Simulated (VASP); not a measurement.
# Mn3B4 (R-3m) in VASP: single point with PBE

Aim: the single point of Mn3B4 with PBE.

Program: VASP 6.6.1. These are calculated values, not measurements. Logs are shortened: lines on timing, memory, paths and dates and some standing lists are left out, and cuts for length are marked.

## 1. Starting point

The structure is trigonal, space group R-3m (No. 166). The conventional cell has a = 2.969 Å, b = 2.969 Å, c = 22.802 Å, α = 90.00°, β = 90.00°, γ = 120.00°. Mn (site symmetry 3m) has 6 B at 2.13 to 2.14 Å as nearest neighbours. Mn (site symmetry -3m) is surrounded by 12 B at 2.27 to 2.28 Å. B (site symmetry 3m) is surrounded by 3 B at 1.71 Å. B (site symmetry 3m) is surrounded by 3 B at 1.71 Å.

The cell was built by a generator and needn't be a form met in nature.

## 2. Single point, PBE, collinear spin, ferromagnetic start

INCAR

```
SYSTEM = Mn3B4
PREC = Normal ; ENCUT = 520
EDIFF = 1E-5 ; ISMEAR = 0
SIGMA = 0.15 ; LREAL = Auto
LASPH = .TRUE. ; NELM = 80
ALGO = Fast ; ISIF = 2
LWAVE = .FALSE. ; LCHARG = .FALSE.
ISPIN = 2 ; MAGMOM = 1.49 1.49 1.8 1.8 1.49 1.49 -0.05 -0.05 -0.06 -0.06 -0.05 -0.05 -0.06 -0.06
LORBIT = 11 ; LMAXMIX = 4
GGA = PE ; NBANDS = 68
KPAR = 4
```

KPOINTS

```
Automatic mesh
0
G
  4 4 2
  0 0 0
```

POSCAR

```
Mn3B4
1.0
    1.4842500000      0.8569300000      7.6006700000
   -1.4842500000      0.8569300000      7.6006700000
    0.0000000000     -3.4277400000     15.2013400000
Mn B
6 8
Direct
    0.1213730000      0.1213730000      0.0606860000
    0.1213730000      0.1213730000      0.5606860000
    0.0000000000      0.0000000000      0.0000000000
    0.0000000000      0.0000000000      0.5000000000
    0.8786290000      0.8786290000      0.4393120000
    0.8786290000      0.8786290000      0.9393120000
    0.3985620000      0.3985620000      0.1992795000
    0.3985620000      0.3985620000      0.6992795000
    0.7324340000      0.7324340000      0.3662150000
    0.7324340000      0.7324340000      0.8662150000
    0.6014410000      0.6014410000      0.3007185000
    0.6014410000      0.6014410000      0.8007185000
    0.2675680000      0.2675680000      0.1337835000
    0.2675680000      0.2675680000      0.6337835000
```

Potentials or basis: VASP PAW PBE potentials, release 64 (Mn_pv, B).

Command:

```bash
> cat potpaw_PBE.64/Mn_pv/POTCAR potpaw_PBE.64/B/POTCAR > POTCAR
> mpirun -np 4 vasp_std > vasp.out
```

OUTCAR:

```text
SYSTEM = Mn3B4
   PREC = Normal
   ENCUT = 520
   EDIFF = 1E-5
   ISMEAR = 0
   LREAL = Auto
   LASPH = .TRUE.
   NELM = 80
   ISIF = 2
   ISPIN = 2
   LORBIT = 11
   GGA = PE

 ion  position               nearest neighbor table
   1  0.121  0.121  0.061-   9 2.13  10 2.13  10 2.13   7 2.14   7 2.14   8 2.14   5 2.68   6 2.68
                             6 2.68   3 2.77   2 2.97   2 2.97   2 2.97   2 2.97
   2  0.121  0.121  0.561-  10 2.13   9 2.13   9 2.13   8 2.14   8 2.14   7 2.14   6 2.68   5 2.68
                             5 2.68   4 2.77   1 2.97   1 2.97   1 2.97   1 2.97
   3  0.000  0.000  0.000-  11 2.27  12 2.27  12 2.27   7 2.27   7 2.27   8 2.27  13 2.28  13 2.28
                             9 2.28  14 2.28  10 2.28  10 2.28   1 2.77   6 2.77   4 2.97   4 2.97
   4  0.000  0.000  0.500-  12 2.27  11 2.27  11 2.27   8 2.27   8 2.27   7 2.27  14 2.28  14 2.28
                            10 2.28  13 2.28   9 2.28   9 2.28   2 2.77   5 2.77   3 2.97   3 2.97
   5  0.879  0.879  0.439-  13 2.13  14 2.13  14 2.13  11 2.14  11 2.14  12 2.14   1 2.68   2 2.68
                             2 2.68   4 2.77   6 2.97   6 2.97   6 2.97   6 2.97
   6  0.879  0.879  0.939-  14 2.13  13 2.13  13 2.13  12 2.14  12 2.14  11 2.14   2 2.68   1 2.68
                             1 2.68   3 2.77   5 2.97   5 2.97   5 2.97   5 2.97
   7  0.399  0.399  0.199-   9 1.71   9 1.71  10 1.71   1 2.14   1 2.14   2 2.14   3 2.27   3 2.27
                             4 2.27
   8  0.399  0.399  0.699-  10 1.71  10 1.71   9 1.71   2 2.14   2 2.14   1 2.14   4 2.27   4 2.27
                             3 2.27
   9  0.732  0.732  0.366-   7 1.71   7 1.71   8 1.71   1 2.13   2 2.13   2 2.13   3 2.28   4 2.28
                             4 2.28
  10  0.732  0.732  0.866-   8 1.71   8 1.71   7 1.71   2 2.13   1 2.13   1 2.13   4 2.28   3 2.28
                             3 2.28
  11  0.601  0.601  0.301-  13 1.71  13 1.71  14 1.71   5 2.14   5 2.14   6 2.14   3 2.27   4 2.27
                             4 2.27
  12  0.601  0.601  0.801-  14 1.71  14 1.71  13 1.71   6 2.14   6 2.14   5 2.14   4 2.27   3 2.27
                             3 2.27
  13  0.268  0.268  0.134-  11 1.71  11 1.71  12 1.71   5 2.13   6 2.13   6 2.13   3 2.28   3 2.28
                             4 2.28
  14  0.268  0.268  0.634-  12 1.71  12 1.71  11 1.71   6 2.13   5 2.13   5 2.13   4 2.28   4 2.28
                             3 2.28

  LATTYP: Found a base centered monoclinic cell.
 ALAT       =    15.2976486394
 B/A-ratio  =     0.1940494301
 C/A-ratio  =     0.3361039413
 COS(beta)  =    -0.1120342113

  Lattice vectors:

 A1 = (   1.4842500000,   0.8569300000,   7.6006700000)
 A2 = (  -1.4842500000,   0.8569300000,   7.6006700000)
 A3 = (   0.0000000000,  -5.1416000000,   0.0000000000)

Analysis of symmetry for initial positions (statically):
=====================================================================
 Subroutine PRICEL returns following result:

  LATTYP: Found a trigonal (rhomboedric) cell.
 ALAT       =     7.7915025211
 COS(alpha) =     0.9274224162
[... 12 lines left out ...]
 Subroutine GETGRP returns: Found  4 space group operations
 (whereof  4 operations were pure point group operations)
 out of a pool of  4 trial point group operations.

The static configuration has the point symmetry C_2h.

Analysis of symmetry for dynamics (positions and initial velocities):
=====================================================================
 Subroutine PRICEL returns following result:

  LATTYP: Found a trigonal (rhomboedric) cell.
 ALAT       =     7.7915025211
 COS(alpha) =     0.9274224162
[... 12 lines left out ...]
 Subroutine GETGRP returns: Found  4 space group operations
 (whereof  4 operations were pure point group operations)
 out of a pool of  4 trial point group operations.

The dynamic configuration has the point symmetry C_2h.

Analysis of structural, dynamic, and magnetic symmetry:
=====================================================================
 Subroutine PRICEL returns following result:

  LATTYP: Found a trigonal (rhomboedric) cell.
 ALAT       =     7.7915025211
 COS(alpha) =     0.9274224162
[... 12 lines left out ...]
 Subroutine GETGRP returns: Found  4 space group operations
 (whereof  4 operations were pure point group operations)
 out of a pool of  4 trial point group operations.

The overall configuration has the point symmetry C_2h.

 Subroutine INISYM returns: Found  4 space group operations
 (whereof  4 operations are pure point group operations),
 and found     2 'primitive' translations

----------------------------------------------------------------------------------------

                                     Primitive cell

  volume of cell :      58.0039

  direct lattice vectors                    reciprocal lattice vectors
     1.484250000  0.856930000  7.600670000     0.336870473  0.194491987  0.043855868
    -1.484250000  0.856930000  7.600670000    -0.336870473  0.194491987  0.043855868
     0.000000000 -1.713870000  7.600670000     0.000000000 -0.388983974  0.043855612

  length of vectors
     7.791502521  7.791502521  7.791504016     0.391448829  0.391448829  0.391448396

  position of ions in fractional coordinates (direct lattice)
     0.121373000  0.121373000  0.121372000
     0.000000000  0.000000000  0.000000000
[... 88 lines left out ...]
   ICHARG =      2    charge: 1-file 2-atom 10-const
   ISPIN  =      2    spin polarized calculation?
   LNONCOLLINEAR =      F non collinear calculations
   LSORBIT =      F    spin-orbit coupling
   LASPH  =      T    aspherical Exc in radial PAW
   ENCUT  =  520.0 eV  38.22 Ry    6.18 a.u.  14.49 14.49 28.97*2*pi/ulx,y,z
   NELM   =     80;   NELMIN=  2; NELMDL= -5     # of ELM steps
   EDIFF  = 0.1E-04   stopping-criterion for ELM
   LREAL  =      T    real-space projection
   EDIFFG = 0.1E-03   stopping-criterion for IOM
   NSW    =      0    number of steps for IOM
   IBRION =     -1    ionic relax: 0-MD 1-quasi-New 2-CG
   NFREE  =      0    steps in history (QN), initial steepest desc. (CG)
   ISIF   =      2    stress and relaxation
   ISYM   =      2    0-nonsym 1-usesym 2-fastsym
   POTIM  = 0.5000    time-step for ionic-motion
   TEBEG  =    0.0;   TEEND  =   0.0 temperature during run
   PSTRESS=    0.0 pullay stress
   NELECT =     102.0000    total number of electrons
   NUPDOWN=      -1.0000    fix difference up-down
   EMIN   =  10.00;   EMAX   =-10.00  energy-range for DOS
   EFERMI =   0.00;   METHOD = LEGACY
   ISMEAR =     0;   SIGMA  =   0.15  broadening in eV -4-tet -1-fermi 0-gaus
   EFERMI_NEDOS =   21; number of points for ismear=-14 and -15
   IALGO  =     68    algorithm
   IMIX   =      4    mixing-type and parameters
     AMIX     =   0.40;   BMIX     =  1.00
     AMIX_MAG =   1.60;   BMIX_MAG =  1.00
  volume/ion in A,a.u.               =       8.29        55.92
  Fermi-wavevector in a.u.,A,eV,Ry     =   1.568360  2.963771 33.466982  2.459754
  Thomas-Fermi vector in A             =   2.670403
   LORBIT       =     11    0 simple, 1 ext, 2 COOP (PROOUT), +10 PAW based schemes
   GGA     = PE    functional components
   LHFCALC =     F    Hartree Fock is set to
   AEXX    =    0.0000 exact exchange contribution
   IVDW    =     0    specifies the selected vdW correction
   LEPSILON=     F    determine dielectric tensor
   LRPA    =     F    only Hartree local field effects (RPA)
 spin polarized calculation
 RMM-DIIS sequential band-by-band and
 Gauss-broadening in eV      SIGMA  =   0.15
  energy-cutoff  :      520.00
  volume of cell :      116.01
 maximum number of plane-waves:      3169
   NGX = 29   NGY = 29   NGZ = 57

 number of electron     102.0000022 magnetization       8.0815173

 Free energy of the ion-electron system (eV)
  ---------------------------------------------------
  ext. energy  EPLUGINS =         0.00000000
  ---------------------------------------------------
  free energy    TOTEN  =      -111.22480411 eV

  energy without entropy =     -111.11755720  energy(sigma->0) =     -111.17118066

 E-fermi :   9.5432     XC(G=0): -13.2156

 val. band max:        9.5066919510   @ k =   0.2500   0.2500   0.0000
 cond. band min:       9.5634017118   @ k =   0.5000   0.0000   0.0000
 fundamental gap:      0.0567097608
 Fermi energy:         9.5432179950

 spin component 1

 k-point     1 :       0.0000    0.0000    0.0000
  band No.  band energies     occupation
      1     -39.6392      1.00000
      2     -39.6057      1.00000
      3     -39.5899      1.00000
      4     -39.5637      1.00000
      5     -39.5392      1.00000
      6     -39.5392      1.00000
[... 913 lines left out ...]
     62      11.1224      0.00000
     63      11.3812      0.00000
 Fermi energy:         9.5432179950

 spin component 2

 k-point     1 :       0.0000    0.0000    0.0000
  band No.  band energies     occupation
      1     -37.8627      1.00000
      2     -37.8425      1.00000
      3     -37.8421      1.00000
      4     -37.8183      1.00000
      5     -37.7592      1.00000
      6     -37.7110      1.00000
[... 913 lines left out ...]
     62      12.0709      0.00000
     63      12.1845      0.00000
 [bands above 63 left out]

------------------------ aborting loop because EDIFF is reached ----------------------------------------

  FORCE on cell =-STRESS in cart. coord.  units (eV):
  Direction    XX          YY          ZZ          XY          YZ          ZX
  --------------------------------------------------------------------------------------
  -------------------------------------------------------------------------------------
  Total       -0.2471254     -0.2741881     -1.8716694      0.0000000      0.0256627      0.0000000
  in kB       -3.4130355     -3.7867965    -25.8495208      0.0000000      0.3544262      0.0000000
  external PRESSURE =     -11.0164509 kB  Pullay stress =       0.0000000 kB

 VOLUME and BASIS-vectors are now :
 -----------------------------------------------------------------------------
  energy-cutoff  :      520.00
  volume of cell :      116.01
      direct lattice vectors                 reciprocal lattice vectors
     1.484250000  0.856930000  7.600670000     0.336870473  0.194491987  0.043855868
    -1.484250000  0.856930000  7.600670000    -0.336870473  0.194491987  0.043855868
     0.000000000 -3.427740000 15.201340000     0.000000000 -0.194491987  0.021927806

 POSITION                                       TOTAL-FORCE (eV/Angst)
 -----------------------------------------------------------------------------------
      0.00000      0.00000      2.76754         0.000000      0.003429     -0.246176
      0.00000     -1.71387     10.36821         0.000000      0.003429     -0.246176
      0.00000      0.00000      0.00000         0.000000     -0.000000     -0.000000
      0.00000     -1.71387      7.60067         0.000000      0.000000     -0.000000
      0.00000     -0.00000     20.03447        -0.000000     -0.003429      0.246176
      0.00000     -1.71387     27.63514         0.000000     -0.003429      0.246176
      0.00000      0.00000      9.08799         0.000000      0.000501      0.027155
      0.00000     -1.71387     16.68866         0.000000      0.000501      0.027155
      0.00000     -0.00000     16.70094         0.000000      0.000081      0.099696
      0.00000     -1.71387     24.30161         0.000000      0.000081      0.099696
      0.00000      0.00000     13.71403         0.000000     -0.000501     -0.027155
      0.00000     -1.71387     21.31470         0.000000     -0.000501     -0.027155
      0.00000     -0.00000      6.10108         0.000000     -0.000081     -0.099696
      0.00000     -1.71387     13.70175         0.000000     -0.000081     -0.099696
 -----------------------------------------------------------------------------------
    total drift:                               -0.000000     -0.012556     -0.000813

  FREE ENERGIE OF THE ION-ELECTRON SYSTEM (eV)
  ---------------------------------------------------
  free  energy   TOTEN  =      -111.2248041149 eV

  energy  without entropy=     -111.1175571956  energy(sigma->0) =     -111.17118066

 total charge

# of ion       s       p       d       tot
------------------------------------------
    1        0.318   6.352   5.239  11.908
    2        0.318   6.352   5.239  11.908
    3        0.283   6.356   5.304  11.943
    4        0.283   6.356   5.304  11.943
    5        0.318   6.352   5.239  11.908
    6        0.318   6.352   5.239  11.908
    7        0.696   1.357   0.000   2.054
    8        0.696   1.357   0.000   2.054
    9        0.694   1.362   0.000   2.056
   10        0.694   1.362   0.000   2.056
   11        0.696   1.357   0.000   2.054
   12        0.696   1.357   0.000   2.054
   13        0.694   1.362   0.000   2.056
   14        0.694   1.362   0.000   2.056
--------------------------------------------------
tot          7.400  48.999  31.561  87.960

 magnetization (x)

# of ion       s       p       d       tot
------------------------------------------
    1        0.001  -0.006   1.290   1.285
    2        0.001  -0.006   1.290   1.285
    3        0.008   0.009   1.732   1.749
    4        0.008   0.009   1.732   1.749
    5        0.001  -0.006   1.290   1.285
    6        0.001  -0.006   1.290   1.285
    7       -0.010  -0.036   0.000  -0.046
    8       -0.010  -0.036   0.000  -0.046
    9       -0.011  -0.043   0.000  -0.054
   10       -0.011  -0.043   0.000  -0.054
   11       -0.010  -0.036   0.000  -0.046
   12       -0.010  -0.036   0.000  -0.046
   13       -0.011  -0.043   0.000  -0.054
   14       -0.011  -0.043   0.000  -0.054
--------------------------------------------------
tot         -0.065  -0.322   8.623   8.236
```

Run time: 7.9 min. Hardware: 4 MPI ranks of Intel Xeon Platinum 8488C (Sapphire Rapids), shared host; peak memory 0.74 GiB.

Results:

| Item | Value |
| --- | --- |
| Free energy | -111.2248 eV |
| Pressure | -1.1 GPa |
| Largest force | 0.246 eV/Å |
| Band gap on the k mesh | none (metal or under the smearing width) |
| Net moment | 8.08 μB per cell |
| Site moments | Mn +1.28, +1.75; B -0.05 μB |
| Valence electrons inside the program's atomic spheres | Mn 11.91, 11.94; B 2.05, 2.06 |

Forces on the atoms (eV/Å):
```
Mn   0.000  0.003 -0.246
Mn   0.000  0.003 -0.246
Mn   0.000  0.000  0.000
Mn   0.000  0.000  0.000
Mn   0.000 -0.003  0.246
Mn   0.000 -0.003  0.246
B    0.000  0.001  0.027
B    0.000  0.001  0.027
B    0.000  0.000  0.100
B    0.000  0.000  0.100
B    0.000 -0.001 -0.027
B    0.000 -0.001 -0.027
B    0.000  0.000 -0.100
B    0.000  0.000 -0.100
```

Caveat: the k mesh is coarse (spacing up to 0.61 Å⁻¹), so the values aren't converged.
